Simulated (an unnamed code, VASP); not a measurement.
# Ru (Ru strained to the junction's net) in two plane-wave programs

Aim: how closely do two programs agree when they are given the same cell, functional and k mesh? The structure shown is the end of the unnamed-code relaxation below.

Main program and level: unnamed code; plane waves, with VASP 6.6.1 beside it; PBE.

## (1) The starting structure

Symmetry: P6_3/mmc, No. 194, hexagonal system. The conventional cell has a = 2.711 Å, b = 2.711 Å, c = 4.306 Å, α = 90.00°, β = 90.00°, γ = 120.00°. Nearest to Ru lie 12 Ru at 2.66 to 2.71 Å.

## (2) the unnamed code: relaxation, PBE

The unnamed code runs on its default PAW (the set named soft_2) files.

This run makes the geometry at which the two programs are then compared.

File input.yaml:

```yaml
crystal:
  lattice:
    - [2.711, 0.0, 0.0]
    - [-1.3555, 2.3477948697, 0.0]
    - [0.0, 0.0, 4.2999363971]
  atoms:
    - { symbol: Ru, position: [0.0, 0.0, 0.0] }
    - { symbol: Ru, position: [0.3333333333, 0.6666666667, 0.5] }
kpoints:
  mp_grid: { grid: [18, 18, 7] }
scf:
  occupations: { method: fermi_dirac, width: 0.1 }
  max_iter: 150
hamiltonian:
  xc: pbe
relax:
  f_tol: 0.01
  max_steps: 40
  cell: { fix: [a, b, angles] }
```

The run is started by

```
> dft run input.yaml --threads 4 --pin off --max-ram 12288MiB --backend cpu --events-out ev --progress --plain --runs-dir out
```

Numbers of over 12 decimals in the logs are rounded to 6 here.

Log:

```text
Engine: dft, aarch64-unknown-linux-gnu
Pseudopotentials: kind: paw
Pseudopotential: Ru, paw, valence charge 16, recommended cutoff 420 eV (normal), Ru.paw
Functional definition: PBE
  parameter kappa = 0.804
  parameter beta = 0.066725
  exchange = pbe_x(kappa = kappa, mu = beta*pi^2/3)
  correlation = pbe_c(beta = beta)
Crystal: 2 atoms, lattice volume = 27.369 Å³
Basis set: ecut = 420 eV, 537 PW (Γ), exchange–correlation on 40×40×60 points (8 copies of the dense FFT grid, shifted against one another)
Bands: 20, of which v1, the nominal top of the filled ones, is band 16 counted from 1 (15 counted from 0)
Symmetry: 24 space group operations
Space group: P63/mmc (ITA 194), of the structure as read, at distance tolerance 3.0e-5 Å
k-points: 148 of 2268
Non-local potential: Ru, projectors of the file, l = 0: 3, l = 1: 2, l = 2: 2, l = 3: 1
PAW form: soft (Blöchl's): semilocal exchange-correlation on the pseudo side does not see the compensation charge
PAW one-centre angular grid: Ru, 590 points (default); XC on 64 Gauss nodes
Initial density: superposition of atomic densities (neutral atoms: chi_scale 0, normalization atom), corrected by the library's trained network
Initial wavefunctions: pseudopotential atomic-orbital guess
Functional: x = pbe(κ = 0.804, μ = 0.219515), c = pbe(β = 0.066725)
SCF iter   1: F=—  HF=-11757.398038 eV  |F-HF|=—  |Δ(HF+E_count)|=         —  Δρ=6.44e-3  dr2=2.21e-3  ethr=1.77e-3  ⟨swp⟩=5.0  Hψ=11435  notcnv=0
preconditioner: auto → none  [metal: Δε(μ)=0.046 eV  Ē_g=5.773 eV  σ=0.100 eV  W_gap=0.12  n_scr=8 (ndim 8)  ℏωp=28.4 eV  f_vac=0.000  D(μ)=1.73/eV (n_scr^D=22)  sad-step TF]
SCF iter   2: F=—  HF=-11757.400629 eV  |F-HF|=—  |Δ(HF+E_count)|=   2.59e-3  Δρ=3.79e-3  dr2=8.05e-4  ethr=6.91e-6  ⟨swp⟩=2.0  Hψ=6467  notcnv=0
SCF iter   3: F=—  HF=-11757.401725 eV  |F-HF|=—  |Δ(HF+E_count)|=   1.10e-3  Δρ=2.55e-4  dr2=2.87e-6  ethr=2.51e-6  ⟨swp⟩=2.0  Hψ=4080  notcnv=0
SCF iter   4: F=—  HF=-11757.401765 eV  |F-HF|=—  |Δ(HF+E_count)|=   3.97e-5  Δρ=1.01e-4  dr2=5.01e-7  ethr=8.98e-9  ⟨swp⟩=2.0  Hψ=5351  notcnv=0
SCF iter   5: F=—  HF=-11757.401766 eV  |F-HF|=—  |Δ(HF+E_count)|=   8.30e-7  Δρ=2.59e-5  dr2=1.32e-7  ethr=1.57e-9  ⟨swp⟩=2.0  Hψ=5343  notcnv=0
SCF iter   6: F=-11757.401766 eV  HF=-11757.401766 eV  |F-HF|=8.40e-10  |Δ(HF+E_count)|=   4.46e-8  Δρ=3.41e-6  dr2=2.15e-9  ethr=3.13e-10  ⟨swp⟩=4.0  Hψ=9581  notcnv=0
SCF 1 converged in 6 iterations: F = -11757.401766 eV  dr2 = 2.15e-9
  greatest PAW one-centre occupation: 0.998 electrons in one spin orbital (limit 2), on the Ru atom at site 1 (counted from 0), in its partial waves of l = 0
relax step   1: F+E_penalty+E_count = -11757.40176583 eV  Δ(F+E_penalty+E_count) = +0.000e0 eV  max|allowed force component| = 1.850e-17 eV/Å  Δτ_max = 0.0000 Å  P = +2.050 GPa  Ω = 27.369 Å³  fix = [a, b, alpha, beta, gamma]  reactions: a +2.656, b +2.656 GPa  (6 SCF iters, dr2 threshold 1.00e-7 eV, accepted)
[...]
relax step   2: F+E_penalty+E_count = -11757.40177148 eV  Δ(F+E_penalty+E_count) = -5.651e-6 eV  max|allowed force component| = 2.313e-18 eV/Å  Δτ_max = 0.0000 Å  P = +1.278 GPa  Ω = 27.433 Å³  energy of the carried Pulay correction = -3.002e-5 eV  fix = [a, b, alpha, beta, gamma]  reactions: a +2.244, b +2.244 GPa  (6 SCF iters, dr2 threshold 2.00e-7 eV, accepted)
[...]
relax step   3: F+E_penalty+E_count = -11757.40184269 eV  Δ(F+E_penalty+E_count) = -7.122e-5 eV  max|allowed force component| = 1.619e-17 eV/Å  Δτ_max = 0.0000 Å  P = +1.615 GPa  Ω = 27.405 Å³  energy of the carried Pulay correction = -1.685e-5 eV  fix = [a, b, alpha, beta, gamma]  reactions: a +2.424, b +2.424 GPa  (6 SCF iters, dr2 threshold 2.00e-7 eV, accepted)
[...]
relax step   4: F+E_penalty+E_count = -11757.40185788 eV  Δ(F+E_penalty+E_count) = -1.519e-5 eV  max|allowed force component| = 9.252e-18 eV/Å  Δτ_max = 0.0000 Å  P = +1.614 GPa  Ω = 27.405 Å³  fix = [a, b, alpha, beta, gamma]  reactions: a +2.423, b +2.423 GPa  stress off target by 4.68e-3 GPa on what of the cell is left free  SCF on the basis re-selected at this cell (its energy is not comparable with the rows above)  (8 SCF iters)
basis re-selected at this cell: Δ(F+E_penalty+E_count) = -1.519e-5 eV, ΔP = -0.001 GPa vs the last step (what re-selecting the basis moved, of the pressure what is left beyond the Pulay correction that the steps carried, after the strain that the cell walked since its last selection, with what the two solves' SCF thresholds leave and, on support functions, any second-order correction that the steps lacked; it is no m [...]
SCF converged after 8 iterations
Free energy (F): -11757.401858 eV
Harris-Foulkes:  -11757.401858 eV  (|F-HF|=5.46e-12)
Internal energy: -11757.344949 eV  (E = F + TS)
E sigma→0 (E₀):  -11757.373404 eV
Entropy (-TS):   -0.056909 eV (-28.454 meV/atom)
Fermi energy:    23.272038 eV
--- Per-component energies (eV) ---
  E_band       = -113.591154
  E_kinetic    = 1028.086084
  E_local      = -2534.375835  (includes V_loc(G=0)·N_el)
  E_nonlocal   = 685.868594
  E_hartree    = 814.239651
  E_xc         = -381.148567
  E_vxc        = -478.529546  (∫ρ·V_xc dr)
  E_paw        = -6921.329572  (= ΣΔE_a)
  E_vpaw       = -443.119370  (= ΣTr[D̂ρ^β])
  E_aug_tail   = -0.000384  (compensation charges beyond the density's cutoff)
  E_ewald      = -4448.684921
  E_smearing   = -0.056909  (= −TS)
  E_closure    = 0.000000  (closes the sum)
  Σ components = -11757.401858   (vs F -11757.401858, Δ=0.00e0)
--- Forces (eV/Å), atoms counted from 1 ---
  atom   1  Ru     0.00000000     0.00000000     0.00000000
  atom   2  Ru     0.00000000    -0.00000000     0.00000000
  max |Σ_I F_I| component: 0.00e0 eV/Å
--- Stress (GPa, compression-positive) ---
        2.423342      -0.000000       0.000000
        0.000000       2.423342       0.000000
        0.000000       0.000000      -0.004676
  P = ⅓ Tr σ = 1.6140 GPa (16.140 kbar)
--- Band table (eV; the first three rows and the last of 148) ---
  k-point 0: bands = [... 12 lower, 20.8383, 21.3649, 21.3649, 21.9157, 21.9157, 24.4288, 24.4288, 24.4984]
  k-point 1: bands = [... 12 lower, 20.7307, 21.2388, 21.2388, 22.2048, 22.2048, 23.7766, 24.4341, 24.4341]
  k-point 2: bands = [... 12 lower, 20.4870, 20.9493, 20.9493, 22.2867, 22.8215, 22.8215, 24.3528, 24.3528]
  k-point 147: bands = [... 12 lower, 20.5660, 20.5660, 21.9771, 22.3217, 24.4719, 24.4719, 31.5408, 31.5408]
--- Relaxed structure (3 steps of the walk, 3 accepted, 1 SCFs on fresh bases) ---
  F+E_penalty+E_count = -11757.40185788 eV   max|allowed force component| = 9.252e-18 eV/Å   (the final SCF, on the basis selected at the relaxed cell)
  cell:  # Å, volume = 27.4047 Å³
    - [2.711000, 0, 0.0]
    - [-1.355500, 2.347795, 0.0]
    - [0.0, 0.0, 4.305610]
  atoms:
    - { symbol: Ru, position: [9.25185853962003e-18, -5.088522196306341e-17, 0.0] }
    - { symbol: Ru, position: [0.333333, 0.666667, 0.5] }
```

Wall time 4.2 s (4 threads of Arm Neoverse V1, shared host); peak memory 0.37 GiB.

The column dr2 measures how far the density is from self-consistency, as an energy; F and HF (Harris–Foulkes) agree once it is small.

## (3) VASP: single point, PBE

The same cell, functional, mesh and smearing now go to VASP, with its own data sets.

Lines of VASP's logs that name or quote its potential files are left out.

File INCAR:

```
SYSTEM = Ru
PREC = Accurate
ENCUT = 500
EDIFF = 1E-06
NELM = 120
ISMEAR = -1
SIGMA = 0.1
LREAL = .FALSE.
ALGO = Normal
GGA = PE
NBANDS = 20
LASPH = .TRUE.
LORBIT = 11
LWAVE = .FALSE.
LCHARG = .FALSE.
ISIF = 2
GGA_COMPAT = .FALSE.
```

File POSCAR:

```
Ru
1.0
    2.7110000000      0.0000000000      0.0000000000
   -1.3555000000      2.3477948697      0.0000000000
    0.0000000000      0.0000000000      4.3056095387
Ru
2
Direct
    0.0000000000      1.0000000000      0.0000000000
    0.3333333334      0.6666666666      0.5000000000
```

File KPOINTS:

```
Automatic mesh
0
Gamma
18 18 7
0 0 0
```

The projector-augmented-wave data sets are Ru_pv (PBE family, release 64).

The run is started by

```
> mpirun -np 1 vasp_std
```

Log:

```text
[banner, memory and clock lines left out]
running    1 mpi-ranks, on    1 nodes
 distrk:  each k-point on    1 cores,    1 groups
 distr:  one band on    1 cores,    1 groups

 POSCAR found type information on POSCAR Ru
 POSCAR found :  1 types and       2 ions
 LDA part: xc-table for (Slater+PW92), standard interpolation
 POSCAR, INCAR and KPOINTS ok, starting setup
 FFT: planning ... GRIDC
 FFT: planning ... GRID_SOFT
 FFT: planning ... GRID
 WAVECAR not read
 entering main loop
       N       E                     dE             d eps       ncg     rms          rms(c)
DAV:   1     0.280530069231E+03    0.28053E+03   -0.16694E+04  5920   0.149E+03
DAV:   2    -0.139208973521E+02   -0.29445E+03   -0.28669E+03  6076   0.452E+02
DAV:   3    -0.197984755482E+02   -0.58776E+01   -0.58263E+01  6784   0.710E+01
DAV:   4    -0.198458676003E+02   -0.47392E-01   -0.47335E-01  7236   0.621E+00
DAV:   5    -0.198469110774E+02   -0.10435E-02   -0.10425E-02  6984   0.773E-01    0.174E+01
DAV:   6    -0.185774924705E+02    0.12694E+01   -0.29717E+00  6740   0.174E+01    0.459E+00
DAV:   7    -0.184998159502E+02    0.77677E-01   -0.38154E-01  6860   0.488E+00    0.108E+00
DAV:   8    -0.184936492200E+02    0.61667E-02   -0.24268E-02  6620   0.106E+00    0.271E-01
DAV:   9    -0.184932920515E+02    0.35717E-03   -0.15428E-03  6776   0.428E-01    0.335E-02
DAV:  10    -0.184932937737E+02   -0.17222E-05   -0.12915E-04  6672   0.118E-01    0.302E-02
DAV:  11    -0.184932888490E+02    0.49247E-05   -0.18402E-05  6800   0.408E-02    0.181E-03
DAV:  12    -0.184932886880E+02    0.16101E-06   -0.14756E-07  4152   0.413E-03
   1 F= -.18493289E+02 E0= -.18464807E+02  d E =-.569629E-01
```

From OUTCAR (step 3):

```text
ion  position               nearest neighbor table
   1  0.000  0.000  0.000-   2 2.66   2 2.66   2 2.66   2 2.66   2 2.66   2 2.66
   2  0.333  0.667  0.500-   1 2.66   1 2.66   1 2.66   1 2.66   1 2.66   1 2.66

  LATTYP: Found a hexagonal cell.
 ALAT       =     2.7110000000
 C/A-ratio  =     1.5881997561

 Subroutine GETGRP returns: Found 24 space group operations
 (whereof 12 operations were pure point group operations)

The static configuration has the point symmetry D_3h.
 The point group associated with its full space group is D_6h.

 Found    148 irreducible k-points:

   k-points           NKPTS =    148   k-points in BZ     NKDIM =    148   number of bands    NBANDS=     20

   dimension x,y,z NGX =    20 NGY =   20 NGZ =   32
   dimension x,y,z NGXF=    40 NGYF=   40 NGZF=   64

   ENCUT  =  500.0 eV  36.75 Ry    6.06 a.u.   4.94  4.94  7.85*2*pi/ulx,y,z

   NELECT =      28.0000    total number of electrons

 k-points in reciprocal lattice and weights: Automatic mesh
   0.00000000  0.00000000  0.00000000       0.000
   0.05555556  0.00000000  0.00000000       0.003
   0.11111111  0.00000000  0.00000000       0.003
   0.16666667  0.00000000  0.00000000       0.003
   0.22222222  0.00000000  0.00000000       0.003
   0.27777778  0.00000000  0.00000000       0.003
   0.33333333  0.00000000  0.00000000       0.003
   0.38888889  0.00000000  0.00000000       0.003
   0.44444444  0.00000000  0.00000000       0.003
[...]
0.33333333  0.27777778  0.42857143       0.011
   0.33333333  0.33333333  0.42857143       0.002

 average (electrostatic) potential at core
       1 -67.3659       2 -67.3659

 E-fermi :  12.6856

 k-point     1 :       0.0000    0.0000    0.0000
  band No.  band energies     occupation
    ...
     11      10.2549      2.00000
     12      10.7815      2.00000
     13      10.7815      2.00000
     14      11.3312      2.00000
     15      11.3312      2.00000
     16      13.8402      0.00002
     17      13.8402      0.00002
     18      13.9152      0.00001
     19      22.8159      0.00000
     20      23.1151      0.00000

 k-point     2 :       0.0556    0.0000    0.0000
  band No.  band energies     occupation
    ...
     12      10.7305      2.00000
     13      10.8665      2.00000
     14      11.2198      2.00000
     15      11.2607      2.00000
     16      12.7787      0.56545
     17      13.8836      0.00001
     18      15.1288      0.00000
     19      22.7996      0.00000
     20      23.1091      0.00000

 k-point     3 :       0.1111    0.0000    0.0000
  band No.  band energies     occupation
    ...
     12      10.8037      2.00000
     13      10.8039      2.00000
     14      11.0724      2.00000
     15      11.1165      2.00000
     16      11.9847      1.99819
     17      13.9936      0.00000
     18      16.4671      0.00000
     19      22.7476      0.00000
     20      23.1105      0.00000

  Total        0.4011147      0.4011147     -0.0113304     -0.0000000      0.0000000      0.0000000
  in kB       23.4506497     23.4506497     -0.6624190     -0.0000000      0.0000000      0.0000000
  external PRESSURE =      15.4129601 kB  Pullay stress =       0.0000000 kB

  energy-cutoff  :      500.00
  volume of cell :       27.40
      direct lattice vectors                 reciprocal lattice vectors
     2.711000000  0.000000000  0.000000000     0.368867577  0.212965795  0.000000000
    -1.355500000  2.347794870  0.000000000     0.000000000  0.425931589  0.000000000
     0.000000000  0.000000000  4.305609539     0.000000000  0.000000000  0.232255152

 POSITION                                       TOTAL-FORCE (eV/Angst)
 -----------------------------------------------------------------------------------
      0.00000      0.00000      0.00000        -0.000000     -0.000000      0.000000
      0.00000      1.56520      2.15280         0.000000      0.000000      0.000000
 -----------------------------------------------------------------------------------
    total drift:                               -0.000000      0.000000      0.000000

  FREE ENERGIE OF THE ION-ELECTRON SYSTEM (eV)
  ---------------------------------------------------
  free  energy   TOTEN  =       -18.4932886880 eV

  energy  without entropy=      -18.4363258264  energy(sigma->0) =      -18.46480726

 total charge
# of ion       s       p       d       tot
------------------------------------------
    1        0.402   6.307   5.942  12.651
    2        0.402   6.307   5.942  12.651
--------------------------------------------------
tot          0.804  12.613  11.883  25.301

[... 3 further parts left out ...]
```

The run ends at a pressure of 1.54 GPa.

## (4) Side by side

Known differences besides the potentials themselves: the data sets hold 32 valence electrons in the unnamed code (on its default PAW (the set named soft_2) files) and 28 in VASP; the cutoff is 420 eV in the unnamed code and 500 eV in VASP; the unnamed code's pressure holds a Pulay correction, VASP's none. Total energies have different zeros and are not compared.

The two programs side by side:

```csv
quantity,unnamed code,VASP,difference
pressure (GPa),1.61,1.54,+0.07
```

## (5) Outcome

| Quantity | Value |
| --- | --- |
| difference in pressure (single point, PBE) | 0.073 GPa |

The difference in pressure is 0.073 GPa (single point, PBE), within the 1 GPa picked in this series as the mark of a large difference. The data sets hold unlike numbers of valence electrons (32 in the unnamed code and 28 in VASP), so part of the differences may come from the potentials. Such differences can come from data sets, numerical settings and the points named under the comparisons, not from the functional's error against experiment.

[Lines on the potential files, build, host, timing and source positions are cut from VASP's logs without a mark.]

[Logs are printed without paths, hosts, clocks, repeated set-up lines and the standing remarks that a program may print on its own settings, such as how far it seeks lower states.]

[Hosts, paths, dates, database ids (printed as entryN), source tags and the programs' standing remarks are cut or masked in the printed files.]

[VASP runs that did not converge can be left out without a line of their own.]
